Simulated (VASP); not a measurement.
# YSi2Ni2: structure and properties in VASP

Aim: relax YSi2Ni2, then compute properties on the relaxed cell. The steps: magnetic order: ferromagnetic, magnetic order: antiferromagnetic within the cell, magnetic order: antiferromagnetic, q = (0, 0, 1/2), magnetic order: antiferromagnetic, q = (1/2, 1/2, 1/2), magnetic order: antiferromagnetic, q = (1/2, 0, 0), the orders side by side, relaxing cell and atoms (PBEsol), second relaxation, density, ELF and potential (PBEsol), bands along the symmetry lines (PBEsol), density of states (PBEsol), field gradients at the nuclei (PBEsol), optical spectrum (PBEsol) and total energy, forces and stress (PBEsol), changed input. The start is a cell from a database of measured crystal structures.

Calculated with VASP 6.6.1; PBEsol, spin-polarised from a ferromagnetic start; plane waves and PAW (Y_sv, Si, Ni), in the first sound run; inputs show where later runs differ.

This is a report of a sequence of runs, with most program output left out.

## Step 1: Set-up

It takes space group I4/mmm (No. 139, tetragonal). The conventional cell has a = 3.959 Å, b = 3.959 Å, c = 9.550 Å, α = 90.00°, β = 90.00°, γ = 90.00°. Nearest to Y lie 10 Si at 3.06 to 3.53 Å and 8 Ni at 3.10 Å. Si has 4 Ni at 2.29 Å and 1 Si at 2.48 Å and 5 Y at 3.06 to 3.53 Å nearest. Nearest to Ni lie 4 Si at 2.29 Å and 4 Ni at 2.80 Å and 4 Y at 3.10 Å. Farther neighbours are not listed.

## Step 2: Magnetic order: ferromagnetic

The properties of a magnet depend on its order, so a few collinear patterns are compared first on the cell as listed, beginning with all moments parallel. PBEsol restores the gradient expansion of exchange and is tuned for the cells of solids.

INCAR reads:

```
SYSTEM = YSi2Ni2
PREC = Accurate
ENCUT = 400
EDIFF = 1E-06
NELM = 100
ISMEAR = 1
SIGMA = 0.2
LREAL = .FALSE.
ALGO = Normal
GGA = PS
NBANDS = 30
ISPIN = 2
MAGMOM = 0 0 0 1 1
LASPH = .TRUE.
LMAXMIX = 4
LORBIT = 11
LWAVE = .FALSE.
LCHARG = .FALSE.
KPAR = 8
ISIF = 2
```

POSCAR reads:

```
YSi2Ni2
1.0
   -3.9590000000      0.0000000000      0.0000000000
    0.0000000000      3.9590000000      0.0000000000
    1.9795000000     -1.9795000000     -4.7750000000
Y Si Ni
1 2 2
Direct
    0.0000000000      0.0000000000      0.0000000000
    0.6300000000      0.6300000000      0.2600000000
    0.3700000000      0.3700000000      0.7400000000
    0.7500000000      0.2500000000      0.5000000000
    0.2500000000      0.7500000000      0.5000000000
```

KPOINTS reads:

```
Automatic mesh
0
Gamma
6 6 6
0 0 0
```

PAW data sets: Y_sv, Si and Ni (PBE family, release 64).

On the command line:

```sh
$ mpirun -np 8 vasp_std
```

Run time: 38 s. Hardware: 8 MPI ranks of Intel Xeon Platinum 8259CL at 2.50GHz (Skylake/Cascade Lake), shared host; peak memory 2.1 GiB; 5 min of CPU time.

The k-mesh is coarse for a metal. The PAW data sets were made with PBE, which is usual practice but a small mismatch for other functionals. At this level the cell is under a tension of 3.8 GPa, so at these settings it is away from equilibrium.

Numbers from this step:

* SCF cycles: 18
* electrons: 39
* bands: 30
* irreducible k-points: 30
* symmetry operations: 16
* free energy (TOTEN): -35.20 eV
* energy at zero smearing: -35.20 eV
* Fermi energy: 7.705 eV
* pressure: -3.793 GPa
* metallic: yes

The spin moment in the PAW sphere vanishes on all atoms.

Force by atom:

```csv
atom,x (eV/Å),y (eV/Å),z (eV/Å),size
Y1,0.000,0.000,0.000,0.000
Si2,0.000,0.000,0.238,0.238
Si3,0.000,0.000,-0.238,0.238
Ni4,0.000,0.000,0.000,0.000
Ni5,0.000,0.000,0.000,0.000
```

The moments fall under 0.1 μB, and the mesh shows no gap.

## Step 3: Magnetic order: antiferromagnetic within the cell

This step: PBEsol, spin-polarised from an antiferromagnetic start; plane waves and PAW (Y_sv, Si, Ni) (VASP 6.6.1).

Next, a pattern with opposite moments.

INCAR, as its differences from that of step 2:

```diff
@@ -10,5 +10,5 @@
 GGA = PS
-NBANDS = 30
+NBANDS = 28
 ISPIN = 2
-MAGMOM = 0 0 0 1 1
+MAGMOM = 0 0 0 1 -1
 LASPH = .TRUE.
```

POSCAR is that of step 2.

KPOINTS is that of step 2.

On the command line:

```sh
$ mpirun -np 8 vasp_std
```

Wall time 34 s (8 MPI ranks); peak memory 2.1 GiB; 4.4 min of CPU time.

At this level the cell is under a tension of 3.7 GPa, so at these settings it is away from equilibrium.

Numbers from this step:

- bands: 28
- Fermi energy: 7.704 eV
- pressure: -3.676 GPa

Force by atom:

```csv
atom,x (eV/Å),y (eV/Å),z (eV/Å),size
Y1,0.000,0.000,0.000,0.000
Si2,0.000,0.000,0.237,0.237
Si3,0.000,0.000,-0.237,0.237
Ni4,0.000,0.000,0.000,0.000
Ni5,0.000,0.000,0.000,0.000
```

The energy lies +0.0 meV an atom from the first pattern, a difference of sampling, since both runs hold the same state. The moments fall under 0.1 μB, and the mesh shows no gap.

## Step 4: Magnetic order: antiferromagnetic, q = (0, 0, 1/2)

System of this step: YSi2Ni2. The structure is tetragonal, space group I4/mmm (No. 139). The conventional cell has a = 3.959 Å, b = 3.959 Å, c = 9.550 Å, α = 90.00°, β = 90.00°, γ = 90.00°. Y has 10 Si at 3.06 to 3.53 Å and 8 Ni at 3.10 Å nearest. Nearest to Si lie 4 Ni at 2.29 Å and 1 Si at 2.48 Å and 5 Y at 3.06 to 3.53 Å. Ni has 4 Si at 2.29 Å and 4 Ni at 2.80 Å and 4 Y at 3.10 Å nearest. Farther neighbours are not listed.

Next, a pattern with opposite moments, which needs a doubled cell; q is given in the reciprocal vectors of the primitive cell.

INCAR, as its differences from that of step 3:

```diff
@@ -10,5 +10,5 @@
 GGA = PS
-NBANDS = 28
+NBANDS = 54
 ISPIN = 2
-MAGMOM = 0 0 0 1 -1
+MAGMOM = 0 0 0 0 0 0 1 -1 1 -1
 LASPH = .TRUE.
```

POSCAR reads:

```
YSi2Ni2
1.0
   -3.9590000000      0.0000000000      0.0000000000
    0.0000000000      3.9590000000      0.0000000000
    3.9590000000     -3.9590000000     -9.5500000000
Y Si Ni
2 4 4
Direct
    0.0000000000      0.0000000000      0.0000000000
    0.0000000000      0.0000000000      0.5000000000
    0.6300000000      0.6300000000      0.1300000000
    0.6300000000      0.6300000000      0.6300000000
    0.3700000000      0.3700000000      0.3700000000
    0.3700000000      0.3700000000      0.8700000000
    0.7500000000      0.2500000000      0.2500000000
    0.7500000000      0.2500000000      0.7500000000
    0.2500000000      0.7500000000      0.2500000000
    0.2500000000      0.7500000000      0.7500000000
```

KPOINTS is that of step 3.

On the command line:

```sh
$ mpirun -np 8 vasp_std
```

Wall time 2.5 min (8 MPI ranks); peak memory 4 GiB; 20 min of CPU time.

Numbers from this step:

```
SCF cycles              : 22
electrons               : 78
bands                   : 54
irreducible k-points    : 40
free energy (TOTEN)     : -70.4062 eV
energy at zero smearing : -70.4079 eV
Fermi energy            : 7.691 eV
pressure                : -3.718 GPa
```

The spin moment in the PAW sphere vanishes on all atoms.

Force by atom:

```
atom  x (eV/Å)  y (eV/Å)  z (eV/Å)   size
  Y1     0.000     0.000     0.000  0.000
  Y2     0.000     0.000     0.000  0.000
 Si3     0.000     0.000     0.243  0.243
 Si4     0.000     0.000     0.243  0.243
 Si5     0.000     0.000    -0.243  0.243
 Si6     0.000     0.000    -0.243  0.243
 Ni7     0.000     0.000     0.000  0.000
 Ni8     0.000     0.000     0.000  0.000
 Ni9     0.000     0.000     0.000  0.000
Ni10     0.000     0.000     0.000  0.000
```

The energy lies -0.4 meV an atom from the first pattern, a difference of sampling, since both runs hold the same state. The moments fall under 0.1 μB, and the mesh shows no gap.

## Step 5: Magnetic order: antiferromagnetic, q = (1/2, 1/2, 1/2)

INCAR is that of step 4.

POSCAR reads:

```
YSi2Ni2
1.0
   -7.9180000000      0.0000000000      0.0000000000
   -3.9590000000      3.9590000000      0.0000000000
   -1.9795000000     -1.9795000000     -4.7750000000
Y Si Ni
2 4 4
Direct
    0.0000000000      0.0000000000      0.0000000000
    0.5000000000      0.0000000000      0.0000000000
    0.8700000000      0.6300000000      0.2600000000
    0.3700000000      0.6300000000      0.2600000000
    0.6300000000      0.3700000000      0.7400000000
    0.1300000000      0.3700000000      0.7400000000
    0.0000000000      0.2500000000      0.5000000000
    0.5000000000      0.2500000000      0.5000000000
    0.5000000000      0.7500000000      0.5000000000
    0.0000000000      0.7500000000      0.5000000000
```

KPOINTS is that of step 4.

On the command line:

```sh
$ mpirun -np 8 vasp_std
```

It took 3.6 min on 8 MPI ranks; peak memory 4.9 GiB; 28 min of CPU time.

This step gave:

```yaml
scf_cycles: 20
irreducible_k_points: 52
symmetry_operations: 8
free_energy_toten: -70.3939 eV
energy_at_zero_smearing: -70.3934 eV
fermi_energy: 7.674 eV
pressure: -3.686 GPa
```

Force by atom:

```
atom  x (eV/Å)  y (eV/Å)  z (eV/Å)   size
  Y1     0.000     0.000     0.000  0.000
  Y2     0.000     0.000     0.000  0.000
 Si3     0.000     0.000     0.227  0.227
 Si4     0.000     0.000     0.227  0.227
 Si5     0.000     0.000    -0.227  0.227
 Si6     0.000     0.000    -0.227  0.227
 Ni7     0.000     0.000     0.000  0.000
 Ni8     0.000     0.000     0.000  0.000
 Ni9     0.000     0.000     0.000  0.000
Ni10     0.000     0.000     0.000  0.000
```

The energy lies +1.1 meV an atom from the first pattern, a difference of sampling, since both runs hold the same state. The moments fall under 0.1 μB, and the mesh shows no gap.

## Step 6: Magnetic order: antiferromagnetic, q = (1/2, 0, 0)

INCAR is that of step 5.

POSCAR reads:

```
YSi2Ni2
1.0
   -7.9180000000      0.0000000000      0.0000000000
    0.0000000000      3.9590000000      0.0000000000
    1.9795000000     -1.9795000000     -4.7750000000
Y Si Ni
2 4 4
Direct
    0.0000000000      0.0000000000      0.0000000000
    0.5000000000      0.0000000000      0.0000000000
    0.3150000000      0.6300000000      0.2600000000
    0.8150000000      0.6300000000      0.2600000000
    0.1850000000      0.3700000000      0.7400000000
    0.6850000000      0.3700000000      0.7400000000
    0.3750000000      0.2500000000      0.5000000000
    0.8750000000      0.2500000000      0.5000000000
    0.1250000000      0.7500000000      0.5000000000
    0.6250000000      0.7500000000      0.5000000000
```

KPOINTS reads:

```
Automatic mesh
0
Gamma
3 6 6
0 0 0
```

On the command line:

```sh
$ mpirun -np 8 vasp_std
```

Wall time 1.9 min (8 MPI ranks); peak memory 3.7 GiB.

Numbers from this step:

```yaml
irreducible_k_points: 34
symmetry_operations: 4
free_energy_toten: -70.4021 eV
energy_at_zero_smearing: -70.4044 eV
fermi_energy: 7.705 eV
pressure: -3.786 GPa
```

Force by atom:

```
atom  x (eV/Å)  y (eV/Å)  z (eV/Å)   size
  Y1     0.000     0.000     0.000  0.000
  Y2     0.000     0.000     0.000  0.000
 Si3     0.000     0.000     0.238  0.238
 Si4     0.000     0.000     0.238  0.238
 Si5     0.000     0.000    -0.238  0.238
 Si6     0.000     0.000    -0.238  0.238
 Ni7     0.000     0.000     0.000  0.000
 Ni8     0.000     0.000     0.000  0.000
 Ni9     0.000     0.000     0.000  0.000
Ni10     0.000     0.000     0.000  0.000
```

The energy lies -0.0 meV an atom from the first pattern, a difference of sampling, since both runs hold the same state. The moments fall under 0.1 μB, and the mesh shows no gap.

## Step 7: The orders side by side

This step: collinear orders at PBEsol; plane waves and PAW (VASP 6.6.1).

Derived from the runs above.

Patterns, by row:

| start | atoms | energy less that of the first (meV/atom) | largest site moment (μB) | end state |
| --- | --- | --- | --- | --- |
| ferromagnetic | 5 | 0 | 0 | non-magnetic |
| antiferromagnetic within the cell | 5 | 0 | 0 | non-magnetic |
| antiferromagnetic, q = (0, 0, 1/2) | 10 | -0.4 | 0 | non-magnetic |
| antiferromagnetic, q = (1/2, 1/2, 1/2) | 10 | 1.1 | 0 | non-magnetic |
| antiferromagnetic, q = (1/2, 0, 0) | 10 | 0 | 0 | non-magnetic |

All patterns lost their moments. Runs that ended non-magnetic differ by up to 1.4 meV an atom among themselves, which is the error from the unlike meshes of the cells. The session goes on with moments started at or near zero.

## Step 8: Relaxing cell and atoms (PBEsol)

This step: PBEsol, zero-moment start; plane waves and PAW (Y_sv, Si, Ni) (VASP 6.6.1).

System of this step: YSi2Ni2. Symmetry: I4/mmm, No. 139, tetragonal system. Conventional cell: a = 3.959 Å, b = 3.959 Å, c = 9.550 Å, α = 90.00°, β = 90.00°, γ = 90.00°. Nearest to Y lie 10 Si at 3.06 to 3.53 Å and 8 Ni at 3.10 Å. Nearest to Si lie 4 Ni at 2.29 Å and 1 Si at 2.48 Å and 5 Y at 3.06 to 3.53 Å. Ni has 4 Si at 2.29 Å and 4 Ni at 2.80 Å and 4 Y at 3.10 Å nearest. Farther neighbours are not listed.

The start need not lie at this functional's minimum. ISIF = 3 frees volume, shape and positions, and EDIFFG sets the threshold on forces and stress at which the search stops.

INCAR, as its differences from that of step 6:

```diff
@@ -10,5 +10,5 @@
 GGA = PS
-NBANDS = 54
+NBANDS = 28
 ISPIN = 2
-MAGMOM = 0 0 0 0 0 0 1 -1 1 -1
+MAGMOM = 0 0 0 0 0
 LASPH = .TRUE.
@@ -19,2 +19,5 @@
 KPAR = 8
-ISIF = 2
+IBRION = 2
+NSW = 60
+ISIF = 3
+EDIFFG = -0.01
```

POSCAR reads:

```
YSi2Ni2
1.0
   -3.9590000000      0.0000000000      0.0000000000
    0.0000000000      3.9590000000      0.0000000000
    1.9795000000     -1.9795000000     -4.7750000000
Y Si Ni
1 2 2
Direct
    0.0000000000      0.0000000000      0.0000000000
    0.6300000000      0.6300000000      0.2600000000
    0.3700000000      0.3700000000      0.7400000000
    0.7500000000      0.2500000000      0.5000000000
    0.2500000000      0.7500000000      0.5000000000
```

KPOINTS reads:

```
Automatic mesh
0
Gamma
6 6 6
0 0 0
```

On the command line:

```sh
$ mpirun -np 8 vasp_std
```

It took 86 s on 8 MPI ranks; peak memory 2.2 GiB; 11 min of CPU time.

This run allows spin, but its moments start at zero, where symmetry between the spins tends to hold them, although Ni can carry a moment. Its electron count is odd, so without a moment it is a metal by construction. The run keeps the 16 symmetry operations of its start, so it cannot find a distortion of lower symmetry.

Step by step:

```csv
step,energy less that of the first step (eV),largest force (eV/Å),pressure (GPa),volume (Å³)
1,0.0000,0.2372,-3.62,74.84
2,-0.0143,0.2430,3.69,71.24
3,-0.0285,0.2508,0.45,72.67
4,-0.0326,0.0031,0.15,72.69
5,-0.0326,0.0088,-0.01,72.69
```

```
conventional cell, symmetrised  before  after  change
                         a (Å)   3.959  3.934  -0.6 %
                         b (Å)   3.959  3.934  -0.6 %
                         c (Å)   9.550  9.393  -1.6 %
              volume (Å³/atom)   14.97  14.54  -2.9 %
```

The atoms that moved most (Å, as changes of fractional coordinates times the final cell):

```
atom     dx     dy      dz  length
 Si2  0.000  0.000   0.019   0.019
 Si3  0.000  0.000  -0.019   0.019
```

The relaxed structure:

```xyz
5
Lattice="-3.9341 0.0000 0.0000 0.0000 3.9341 0.0000 1.9671 -1.9671 -4.6964" Properties=species:S:1:pos:R:3 pbc="T T T"
Y     0.0000    0.0000    0.0000
Si   -1.9671    1.9671   -1.2024
Si    0.0000    0.0000   -3.4940
Ni   -1.9671    0.0000   -2.3482
Ni    0.0000    1.9671   -2.3482
```

Numbers from this step:

```
electrons                       : 39
bands                           : 28
irreducible k-points            : 30
symmetry operations             : 16
free energy (TOTEN)             : -35.23 eV
energy at zero smearing         : -35.24 eV
Fermi energy                    : 7.995 eV
pressure                        : -0.01078 GPa
SCF cycles over all ionic steps : 49
```

It ends with a largest force of 0.009 eV/Å and a pressure of -0.01 GPa.

## Step 9: Second relaxation

The basis stayed that of the start cell while the cell moved. A rerun from the cell reached resets it; the error of the finite cutoff stays.

INCAR is that of step 8.

POSCAR reads:

```
YSi2Ni2
1.0
   -3.9341178470      0.0000000000      0.0000000000
    0.0000000000      3.9341178470      0.0000000000
    1.9670589235     -1.9670589235     -4.6963895676
Y Si Ni
1 2 2
Direct
    0.0000000000      0.0000000000      0.0000000000
    0.6280099780      0.6280099780      0.2560199561
    0.3719900220      0.3719900220      0.7439800439
    0.7500000000      0.2500000000      0.5000000000
    0.2500000000      0.7500000000      0.5000000000
```

KPOINTS is that of step 8.

On the command line:

```sh
$ mpirun -np 8 vasp_std
```

Run time: 61 s. Hardware: 8 MPI ranks; peak memory 2.1 GiB.

Little changed from the start: no atom moved by 0.005 Å and no cell edge by 0.1 %.

Numbers from this step:

```
energy at zero smearing         : -35.23 eV
Fermi energy                    : 7.986 eV
pressure                        : 0.002968 GPa
SCF cycles over all ionic steps : 33
```

It ends with a largest force of 0.004 eV/Å and a pressure of 0.00 GPa. The volume moved by only 0.09 %, so the volume is settled.

(Continued in part 2 of 2.)

[Lines on the potential files, build, host, timing and source positions are cut from VASP's logs without a mark.]

[Logs are printed without paths, hosts, clocks, repeated set-up lines and the standing remarks that a program may print on its own settings, such as how far it seeks lower states.]

[Hosts, paths, dates, database ids (printed as entryN), source tags and the programs' standing remarks are cut or masked in the printed files.]

[A measured line is paired with the nearest computed mode of its activity, which favours agreement.]

[In band tables of VASP the shares of atoms and orbitals are scaled to a sum of 1 inside the atoms' spheres.]
